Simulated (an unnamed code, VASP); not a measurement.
# TiO2 (amorphous TiO2): VASP beside the unnamed code, part 2 of 3

Aim: how closely do two programs agree when they are given the same cell, functional and k mesh? Of the first pair: The structure shown is the start of the unnamed-code relaxation below; VASP solves that cell, so the two are compared at the walk's first step.

VASP 6.6.1 and the unnamed code.

So far. Step 3 (VASP: single point, PBE, start cell, pair 1): The run ends at a pressure of 2.30 GPa, with forces up to 0.37 eV/Å.

### Step 5. The unnamed code: relaxation, PBE

Level of this step: the unnamed code beside VASP: Kohn-Sham DFT, plane waves, PBE (unnamed code).

The two programs are compared at the cell with which this relaxation starts, whose forces are those of its first step. The cell compared in this pair holds 1153.55 Å³, against 1130.71 Å³ for the pair before.

The structure compared here is the start of the unnamed-code relaxation; VASP solves that cell, so the two are compared at the walk's first step.

The input, input.yaml:

```yaml
crystal:
  lattice:
    - [10.40153, -0.08506, -0.33003]
    - [-0.08591, 11.03879, 0.26138]
    - [-0.33333, 0.26138, 10.06388]
  atoms:
    - { symbol: Ti, position: [0.19099, 0.13143, 0.17146] }
    - { symbol: Ti, position: [0.95299, 0.19062, 0.41373] }
    - { symbol: Ti, position: [0.90529, 0.98238, 0.68266] }
    - { symbol: Ti, position: [0.53036, 0.5649, 0.04851] }
    - { symbol: Ti, position: [0.66549, 0.30314, 0.46614] }
    - { symbol: Ti, position: [0.83833, 0.77084, 0.9688] }
    - { symbol: Ti, position: [0.37121, 0.37062, 0.23861] }
    - { symbol: Ti, position: [0.90101, 0.3404, 0.75183] }
    - { symbol: Ti, position: [0.17231, 0.1511, 0.72145] }
    - { symbol: Ti, position: [0.39908, 0.30183, 0.92893] }
    - { symbol: Ti, position: [0.1578, 0.76081, 0.56132] }
    - { symbol: Ti, position: [0.436, 0.90269, 0.71271] }
    - { symbol: Ti, position: [0.01864, 0.51, 0.11381] }
    - { symbol: Ti, position: [0.23331, 0.65561, 0.91923] }
    - { symbol: Ti, position: [0.63399, 0.17055, 0.74606] }
    - { symbol: Ti, position: [0.12371, 0.46513, 0.43766] }
    - { symbol: Ti, position: [0.99475, 0.74272, 0.26156] }
    - { symbol: Ti, position: [0.06338, 0.94861, 0.96856] }
    - { symbol: Ti, position: [0.91783, 0.6367, 0.6555] }
    - { symbol: Ti, position: [0.89887, 0.2091, 0.06891] }
    - { symbol: Ti, position: [0.40501, 0.13167, 0.46539] }
    - { symbol: Ti, position: [0.66409, 0.97093, 0.13286] }
    - { symbol: Ti, position: [0.35483, 0.87264, 0.05957] }
    - { symbol: Ti, position: [0.63499, 0.64212, 0.71851] }
    - { symbol: Ti, position: [0.39218, 0.67624, 0.34863] }
    - { symbol: Ti, position: [0.33732, 0.52135, 0.6656] }
    - { symbol: Ti, position: [0.69642, 0.61635, 0.35548] }
    - { symbol: Ti, position: [0.63069, 0.88358, 0.47244] }
    - { symbol: O, position: [0.05503, 0.27064, 0.72749] }
    - { symbol: O, position: [0.6908, 0.45309, 0.38999] }
    - { symbol: O, position: [0.27846, 0.87293, 0.61208] }
    - { symbol: O, position: [0.68228, 0.93646, 0.3109] }
    - { symbol: O, position: [0.28392, 0.14191, 0.58034] }
    - { symbol: O, position: [0.80087, 0.09432, 0.73582] }
    - { symbol: O, position: [0.84218, 0.27699, 0.90667] }
    - { symbol: O, position: [0.24035, 0.64759, 0.7363] }
    - { symbol: O, position: [0.34022, 0.79136, 0.22598] }
    - { symbol: O, position: [0.48975, 0.97694, 0.09832] }
    - { symbol: O, position: [0.29392, 0.09712, 0.3168] }
    - { symbol: O, position: [0.75861, 0.11055, 0.1028] }
    - { symbol: O, position: [0.21226, 0.39098, 0.29844] }
    - { symbol: O, position: [0.09618, 0.01005, 0.78954] }
    - { symbol: O, position: [0.02908, 0.15672, 0.26016] }
    - { symbol: O, position: [0.29106, 0.18443, 0.85171] }
    - { symbol: O, position: [0.93835, 0.49897, 0.76797] }
    - { symbol: O, position: [0.28557, 0.64431, 0.48482] }
    - { symbol: O, position: [0.01065, 0.78765, 0.65699] }
    - { symbol: O, position: [0.3901, 0.8667, 0.87579] }
    - { symbol: O, position: [0.22703, 0.98971, 0.07874] }
    - { symbol: O, position: [0.38961, 0.66942, 0.01732] }
    - { symbol: O, position: [0.03217, 0.11203, 0.01992] }
    - { symbol: O, position: [0.16501, 0.79584, 0.96319] }
    - { symbol: O, position: [0.77796, 0.90782, 0.57368] }
    - { symbol: O, position: [0.47466, 0.40496, 0.07774] }
    - { symbol: O, position: [0.84352, 0.70724, 0.33736] }
    - { symbol: O, position: [0.9401, 0.36325, 0.13328] }
    - { symbol: O, position: [0.49336, 0.98209, 0.49873] }
    - { symbol: O, position: [0.09304, 0.81383, 0.38925] }
    - { symbol: O, position: [0.99309, 0.08194, 0.55189] }
    - { symbol: O, position: [0.55046, 0.20783, 0.57878] }
    - { symbol: O, position: [0.90796, 0.90308, 0.86988] }
    - { symbol: O, position: [0.54095, 0.03445, 0.76243] }
    - { symbol: O, position: [0.24692, 0.41321, 0.56579] }
    - { symbol: O, position: [0.55313, 0.25786, 0.87047] }
    - { symbol: O, position: [0.56444, 0.7258, 0.40682] }
    - { symbol: O, position: [0.04028, 0.58954, 0.53742] }
    - { symbol: O, position: [0.60168, 0.58125, 0.89132] }
    - { symbol: O, position: [0.41817, 0.53657, 0.27281] }
    - { symbol: O, position: [0.97238, 0.85472, 0.1113] }
    - { symbol: O, position: [0.75556, 0.32197, 0.63383] }
    - { symbol: O, position: [0.29216, 0.25758, 0.10279] }
    - { symbol: O, position: [0.50841, 0.54068, 0.63742] }
    - { symbol: O, position: [0.55713, 0.78823, 0.67191] }
    - { symbol: O, position: [0.34901, 0.43574, 0.82965] }
    - { symbol: O, position: [0.70129, 0.84119, 0.03426] }
    - { symbol: O, position: [0.07494, 0.58631, 0.27188] }
    - { symbol: O, position: [0.14676, 0.52849, 0.998] }
    - { symbol: O, position: [0.77413, 0.20351, 0.39084] }
    - { symbol: O, position: [0.90694, 0.63195, 0.06839] }
    - { symbol: O, position: [0.64609, 0.61587, 0.17765] }
    - { symbol: O, position: [0.75201, 0.6224, 0.57501] }
    - { symbol: O, position: [0.47574, 0.2773, 0.35776] }
    - { symbol: O, position: [0.80427, 0.69798, 0.80684] }
    - { symbol: O, position: [0.00229, 0.34594, 0.45192] }
kpoints:
  mp_grid: { grid: [1, 1, 1] }
hamiltonian:
  xc: pbe
  pseudopotentials: { kind: paw, paw: { folder: soft_1 } }
scf:
  occupations: { method: fixed }
output:
  forces: true
  eigenvalues: true
  stress: true
relax:
  f_tol: 0.05
  max_steps: 70
```

Launch:

```bash
$ dft run input.yaml --threads 4 --pin off --max-ram 8192MiB --backend cpu --events-out ev --progress --plain --runs-dir out
```

Numbers of over 12 decimals in the logs are rounded to 6 here.

Output:

```text
[...]
Crystal: 84 atoms, lattice volume = 1153.554 Å³
Basis set: ecut = 420 eV, 22555 PW (Γ), exchange–correlation on 144×150×144 points (8 copies of the dense FFT grid, shifted against one another)
Bands: 420, of which v1, the nominal top of the filled ones, is band 336 counted from 1 (335 counted from 0)
Symmetry: 1 space group operations
[...]
k-points: 1
[...]
- { symbol: O, position: [0.689788, 0.453465, 0.390535] }
    - { symbol: O, position: [0.278225, 0.871559, 0.612086] }
    - { symbol: O, position: [0.681255, 0.936868, 0.311055] }
    - { symbol: O, position: [0.284587, 0.141892, 0.581290] }
    - { symbol: O, position: [0.798844, 0.093387, 0.736281] }
    - { symbol: O, position: [0.844294, 0.275751, 0.906785] }
    - { symbol: O, position: [0.240362, 0.647267, 0.736678] }
[...]
- { symbol: O, position: [0.751695, 0.623030, 0.575104] }
    - { symbol: O, position: [0.474881, 0.277758, 0.358214] }
    - { symbol: O, position: [0.803685, 0.697959, 0.806862] }
    - { symbol: O, position: [0.00394256, 0.345562, 0.451864] }
```

Elapsed: 58 s, on 4 threads of Arm Neoverse V1, shared host; peak memory 1.6 GiB.

### Step 6. VASP: single point, PBE, start cell, pair 2

The same cell, functional and mesh now go to VASP, with its own data sets.

The input, INCAR:

```
SYSTEM = TiO2
PREC = Accurate
ENCUT = 520
EDIFF = 1E-06
NELM = 120
ISMEAR = 0
SIGMA = 0.01
LREAL = Auto
ALGO = Normal
GGA = PE
NBANDS = 400
LASPH = .TRUE.
LORBIT = 11
LWAVE = .FALSE.
LCHARG = .FALSE.
ISIF = 2
GGA_COMPAT = .FALSE.
EFERMI = MIDGAP
NCORE = 2
```

The input, POSCAR:

```
TiO2
1.0
   10.4015300000     -0.0850600000     -0.3300300000
   -0.0859100000     11.0387900000      0.2613800000
   -0.3333300000      0.2613800000     10.0638800000
Ti O
28 56
Direct
    0.1909858207      0.1314300199      0.1714624848
    0.9529928395      0.1906206923      0.4137262955
    0.9052944070      0.9823785834      0.6826591930
    0.5303642836      0.5649019211      0.0485083348
    0.6654907157      0.3031370670      0.4661420778
    0.8383337328      0.7708438687      0.9688005135
    0.3712122914      0.3706210140      0.2386095891
    0.9010068760      0.3404021100      0.7518258361
    0.1723074994      0.1511020914      0.7214485446
    0.3990826080      0.3018304404      0.9289276892
    0.1578003029      0.7608085370      0.5613161821
    0.4359953082      0.9026892563      0.7127118580
    0.0186366141      0.5099959462      0.1138077860
    0.2333148306      0.6556132510      0.9192316186
    0.6339870923      0.1705460292      0.7460599132
    0.1237071854      0.4651258968      0.4376594788
    0.9947470736      0.7427216020      0.2615555635
    0.0633796448      0.9486120244      0.9685597377
    0.9178262730      0.6367034172      0.6555015228
    0.8988710053      0.2091032032      0.0689097051
    0.4050116775      0.1316725952      0.4653920179
    0.6640944819      0.9709271442      0.1328603049
    0.3548348619      0.8726419830      0.0595709595
    0.6349898829      0.6421181402      0.7185130259
    0.3921831266      0.6762366170      0.3486306942
    0.3373210635      0.5213539768      0.6656035811
    0.6964209610      0.6163466646      0.3554830859
    0.6306944687      0.8835805399      0.4724418230
    0.0550348413      0.2706391363      0.7274951104
    0.6908042874      0.4530861656      0.3899945624
    0.2784608841      0.8729307765      0.6120833912
    0.6822827845      0.9364586918      0.3109041656
    0.2839234056      0.1419141300      0.5803437368
    0.8008699186      0.0943214410      0.7358153477
    0.8421758601      0.2769913568      0.9066725059
    0.2403459717      0.6475881157      0.7363019829
    0.3402203151      0.7913614132      0.2259801254
    0.4897454509      0.9769421239      0.0983196897
    0.2939223316      0.0971208216      0.3167980686
    0.7586060722      0.1105517155      0.1027999891
    0.2122637672      0.3909802658      0.2984394676
    0.0961819957      0.0100474573      0.7895381046
    0.0290806505      0.1567175907      0.2601615523
    0.2910577585      0.1844256694      0.8517145088
    0.9383478973      0.4989662579      0.7679705199
    0.2855691780      0.6443069499      0.4848167352
    0.0106484667      0.7876481465      0.6569870508
    0.3901045704      0.8667045305      0.8757861760
    0.2270312945      0.9897126462      0.0787406097
    0.3896141720      0.6694224066      0.0173204307
    0.0321743930      0.1120259541      0.0199164906
    0.1650075425      0.7958369170      0.9631912926
    0.7779640231      0.9078191221      0.5736818905
    0.4746613571      0.4049586973      0.0777438109
    0.8435211418      0.7072397711      0.3373578531
    0.9400956327      0.3632488535      0.1332799851
    0.4933612721      0.9820920724      0.4987266139
    0.0930406755      0.8138275378      0.3892522538
    0.9930943107      0.0819401536      0.5518878800
    0.5504554447      0.2078344627      0.5787770759
    0.9079569654      0.9030754789      0.8698838985
    0.5409493971      0.0344538381      0.7624319830
    0.2469247301      0.4132079732      0.5657945314
    0.5531309082      0.2578565841      0.8704745327
    0.5644418149      0.7258021215      0.4068185008
    0.0402810855      0.5895443512      0.5374168675
    0.6016844882      0.5812508278      0.8913209011
    0.4181724659      0.5365680282      0.2728133988
    0.9723789537      0.8547240275      0.1112996637
    0.7555557314      0.3219734080      0.6338309527
    0.2921582414      0.2575810389      0.1027928048
    0.5084081392      0.5406783790      0.6374248723
    0.5571281314      0.7882263313      0.6719120656
    0.3490141716      0.4357391883      0.8296493637
    0.7012897101      0.8411879495      0.0342588482
    0.0749404997      0.5863061099      0.2718816125
    0.1467637679      0.5284931840      0.9980046362
    0.7741325574      0.2035086504      0.3908426846
    0.9069421827      0.6319505579      0.0683870328
    0.6460900810      0.6158666049      0.1776505579
    0.7520083769      0.6224025002      0.5750070310
    0.4757352107      0.2772999071      0.3577572707
    0.8042668386      0.6979768880      0.8068354338
    0.0022936230      0.3459412784      0.4519166398
```

The input, KPOINTS:

```
Automatic mesh
0
Gamma
1 1 1
0 0 0
```

Potentials, in the order of the species: Ti_sv and O (PBE family, release 64).

Launch:

```bash
$ mpirun -np 8 vasp_gam
```

Output:

```text
[... set-up lines as in an earlier step ...]
 entering main loop
       N       E                     dE             d eps       ncg     rms          rms(c)
DAV:   1     0.133339461748E+05    0.13334E+05   -0.36885E+05   800   0.207E+03
DAV:   2     0.244734297723E+04   -0.10887E+05   -0.10472E+05   800   0.650E+02
DAV:   3    -0.588899583408E+03   -0.30362E+04   -0.28767E+04   992   0.289E+02
DAV:   4    -0.952178729151E+03   -0.36328E+03   -0.36223E+03  1120   0.108E+02
[...]
DAV:  19    -0.745387208164E+03   -0.10899E-04   -0.21384E-05  1096   0.118E-02    0.831E-03
DAV:  20    -0.745387209641E+03   -0.14777E-05   -0.57459E-06   848   0.705E-03    0.562E-03
DAV:  21    -0.745387209605E+03    0.36482E-07   -0.35924E-06   704   0.464E-03
   1 F= -.74538721E+03 E0= -.74538721E+03  d E =0.000000E+00
```

From OUTCAR (step 6):

```text
  FREE ENERGIE OF THE ION-ELECTRON SYSTEM (eV)
  ---------------------------------------------------
  free  energy   TOTEN  =      -745.3872096048 eV

  energy  without entropy=     -745.3872096048  energy(sigma->0) =     -745.38720960
```

The run ends at a pressure of -1.10 GPa, with forces up to 0.28 eV/Å.

### Step 7. Comparison

Forces on 9 of the 84 atoms, those with the largest forces and the largest differences (eV/Å; atoms numbered as in POSCAR):

| atom | unnamed code x, y, z | VASP x, y, z |
| --- | --- | --- |
| Ti3 | -0.247, 0.076, -0.031 | -0.155, -0.006, -0.032 |
| Ti8 | 0.086, -0.183, -0.153 | 0.068, -0.197, -0.181 |
| Ti10 | 0.107, -0.161, -0.129 | 0.100, -0.184, -0.029 |
| Ti15 | -0.081, -0.094, 0.007 | 0.001, -0.044, 0.025 |
| Ti17 | -0.236, -0.003, 0.176 | -0.230, -0.017, 0.112 |
| Ti22 | -0.258, 0.041, -0.124 | -0.237, 0.058, -0.135 |
| Ti23 | 0.142, 0.236, 0.044 | 0.115, 0.179, 0.013 |
| Ti25 | 0.120, 0.066, 0.151 | 0.147, 0.082, 0.203 |
| Ti26 | 0.200, 0.022, -0.136 | 0.187, 0.077, -0.141 |

The forces differ by 32 meV/Å r.m.s., which is 44.6 % of the r.m.s. force of 0.073 eV/Å (both taken over all components).

### Step 8. The unnamed code: single point, PBE, pair 3

With cell and atoms fixed, the geometry can't cause a difference; cores, projectors, grids and the points listed under the comparison can.

The cell is taken from a series of runs on this material, whose earlier steps may have relaxed, scaled, displaced or heated it; both programs get it as it stands.

The input, input.yaml:

```yaml
crystal:
  lattice:
    - [10.48863, 0.0, 0.0]
    - [0.0, 10.48863, 0.0]
    - [0.0, 0.0, 10.48863]
  atoms:
    - { symbol: Ti, position: [0.16893, 0.12061, 0.19036] }
    - { symbol: Ti, position: [0.96568, 0.1739, 0.43979] }
    - { symbol: Ti, position: [0.88804, 0.96314, 0.68497] }
    - { symbol: Ti, position: [0.5348, 0.54088, 0.04175] }
    - { symbol: Ti, position: [0.69272, 0.32262, 0.51052] }
    - { symbol: Ti, position: [0.80859, 0.76267, 0.93415] }
    - { symbol: Ti, position: [0.3702, 0.37464, 0.24815] }
    - { symbol: Ti, position: [0.93987, 0.35586, 0.74778] }
    - { symbol: Ti, position: [0.18962, 0.13913, 0.74043] }
    - { symbol: Ti, position: [0.40434, 0.25693, 0.95794] }
    - { symbol: Ti, position: [0.15473, 0.82859, 0.53044] }
    - { symbol: Ti, position: [0.41091, 0.864, 0.74424] }
    - { symbol: Ti, position: [0.99876, 0.52873, 0.08819] }
    - { symbol: Ti, position: [0.24015, 0.64176, 0.93071] }
    - { symbol: Ti, position: [0.61619, 0.13237, 0.74875] }
    - { symbol: Ti, position: [0.13556, 0.4602, 0.45514] }
    - { symbol: Ti, position: [0.9717, 0.7852, 0.25958] }
    - { symbol: Ti, position: [0.05396, 0.94366, 0.97295] }
    - { symbol: Ti, position: [0.91328, 0.6481, 0.62084] }
    - { symbol: Ti, position: [0.89901, 0.23521, 0.05624] }
    - { symbol: Ti, position: [0.38253, 0.11586, 0.45296] }
    - { symbol: Ti, position: [0.66352, 0.99474, 0.12022] }
    - { symbol: Ti, position: [0.36943, 0.91328, 0.06893] }
    - { symbol: Ti, position: [0.6357, 0.61351, 0.70543] }
    - { symbol: Ti, position: [0.39632, 0.69996, 0.3366] }
    - { symbol: Ti, position: [0.36189, 0.48281, 0.70116] }
    - { symbol: Ti, position: [0.68895, 0.60458, 0.33954] }
    - { symbol: Ti, position: [0.6442, 0.89854, 0.43962] }
    - { symbol: O, position: [0.09299, 0.27666, 0.74961] }
    - { symbol: O, position: [0.69163, 0.44527, 0.38852] }
    - { symbol: O, position: [0.26443, 0.88332, 0.64917] }
    - { symbol: O, position: [0.68678, 0.95753, 0.2791] }
    - { symbol: O, position: [0.28035, 0.15388, 0.59086] }
    - { symbol: O, position: [0.77956, 0.08865, 0.74594] }
    - { symbol: O, position: [0.88308, 0.31085, 0.90429] }
    - { symbol: O, position: [0.29871, 0.61815, 0.77672] }
    - { symbol: O, position: [0.38301, 0.8131, 0.20823] }
    - { symbol: O, position: [0.49512, 0.02095, 0.099] }
    - { symbol: O, position: [0.26298, 0.0718, 0.33374] }
    - { symbol: O, position: [0.76773, 0.12354, 0.08318] }
    - { symbol: O, position: [0.20653, 0.4067, 0.30892] }
    - { symbol: O, position: [0.08859, 0.02074, 0.80746] }
    - { symbol: O, position: [0.02114, 0.14716, 0.2792] }
    - { symbol: O, position: [0.30649, 0.14761, 0.86426] }
    - { symbol: O, position: [0.97977, 0.52625, 0.73579] }
    - { symbol: O, position: [0.27554, 0.73189, 0.44551] }
    - { symbol: O, position: [0.99879, 0.79909, 0.6225] }
    - { symbol: O, position: [0.39894, 0.86015, 0.90999] }
    - { symbol: O, position: [0.21645, 0.98661, 0.0837] }
    - { symbol: O, position: [0.38211, 0.61826, 0.02694] }
    - { symbol: O, position: [0.03114, 0.12104, 0.03886] }
    - { symbol: O, position: [0.15, 0.78931, 0.95107] }
    - { symbol: O, position: [0.76144, 0.90504, 0.56402] }
    - { symbol: O, position: [0.48262, 0.38568, 0.10425] }
    - { symbol: O, position: [0.82576, 0.71403, 0.31153] }
    - { symbol: O, position: [0.94603, 0.37716, 0.12835] }
    - { symbol: O, position: [0.49127, 0.99186, 0.45785] }
    - { symbol: O, position: [0.05517, 0.85903, 0.38728] }
    - { symbol: O, position: [0.98274, 0.06549, 0.57285] }
    - { symbol: O, position: [0.59407, 0.22681, 0.61252] }
    - { symbol: O, position: [0.90179, 0.89264, 0.86997] }
    - { symbol: O, position: [0.51484, 0.99581, 0.72681] }
    - { symbol: O, position: [0.26874, 0.45742, 0.56815] }
    - { symbol: O, position: [0.55429, 0.20421, 0.88881] }
    - { symbol: O, position: [0.56883, 0.73384, 0.39806] }
    - { symbol: O, position: [0.02507, 0.5874, 0.49816] }
    - { symbol: O, position: [0.60799, 0.5726, 0.88981] }
    - { symbol: O, position: [0.41231, 0.53539, 0.3062] }
    - { symbol: O, position: [0.95958, 0.87254, 0.11438] }
    - { symbol: O, position: [0.81098, 0.35512, 0.63888] }
    - { symbol: O, position: [0.28206, 0.23788, 0.12732] }
    - { symbol: O, position: [0.52872, 0.49168, 0.64677] }
    - { symbol: O, position: [0.51512, 0.73898, 0.68125] }
    - { symbol: O, position: [0.37199, 0.39277, 0.84768] }
    - { symbol: O, position: [0.69257, 0.85146, 0.02502] }
    - { symbol: O, position: [0.0475, 0.64519, 0.20198] }
    - { symbol: O, position: [0.13414, 0.52022, 0.98409] }
    - { symbol: O, position: [0.79767, 0.2105, 0.43603] }
    - { symbol: O, position: [0.88382, 0.62721, 0.00712] }
    - { symbol: O, position: [0.63484, 0.59786, 0.1693] }
    - { symbol: O, position: [0.76171, 0.60825, 0.56553] }
    - { symbol: O, position: [0.43403, 0.26174, 0.36613] }
    - { symbol: O, position: [0.77473, 0.71039, 0.77393] }
    - { symbol: O, position: [0.03934, 0.31513, 0.48116] }
kpoints:
  mp_grid: { grid: [1, 1, 1] }
hamiltonian:
  xc: pbe
  pseudopotentials: { kind: paw, paw: { folder: soft_1 } }
scf:
  occupations: { method: fixed }
output:
  forces: true
```

Launch:

```bash
$ dft run input.yaml --threads 4 --pin off --max-ram 8192MiB --backend cpu --events-out ev --progress --plain --runs-dir out
```

Output:

```text
[...]
Crystal: 84 atoms, lattice volume = 1153.868 Å³
Basis set: ecut = 420 eV, 22647 PW (Γ), exchange–correlation on 144×144×144 points (8 copies of the dense FFT grid, shifted against one another)
Bands: 420, of which v1, the nominal top of the filled ones, is band 336 counted from 1 (335 counted from 0)
Symmetry: 1 space group operations
[...]
k-points: 1
[...]
atom   5  Ti     2.12674075    -0.18900115     1.14538255
  atom   6  Ti    -0.27370261    -0.58563968     0.68266215
  atom   7  Ti    -0.45308383    -1.88564370     0.80951421
  atom   8  Ti     0.86068008     1.50891871     0.81126019
[...]
atom  81  O     -2.45229427    -0.17157508    -1.21686137
  atom  82  O      0.49109483     0.70841698    -0.34691410
  atom  83  O      0.76920483     0.26726248    -0.71126031
  atom  84  O      0.85274922     1.97744062     0.86074977
  max |Σ_I F_I| component: 9.12e-5 eV/Å
[key lines of the parts left out:]
SCF converged after 17 iterations
Free energy (F): -101870.039176 eV
Fermi energy:    4.939341 eV
```

The job ended after 22 s (4 threads of Arm Neoverse V1, shared host; peak memory 1.5 GiB).

(Continued in part 3 of 3.)

[Lines on the potential files, build, host, timing and source positions are cut from VASP's logs without a mark.]

[Logs are printed without paths, hosts, clocks, repeated set-up lines and the standing remarks that a program may print on its own settings, such as how far it seeks lower states.]

[Hosts, paths, dates, database ids (printed as entryN), source tags and the programs' standing remarks are cut or masked in the printed files.]

[VASP runs that did not converge can be left out without a line of their own.]
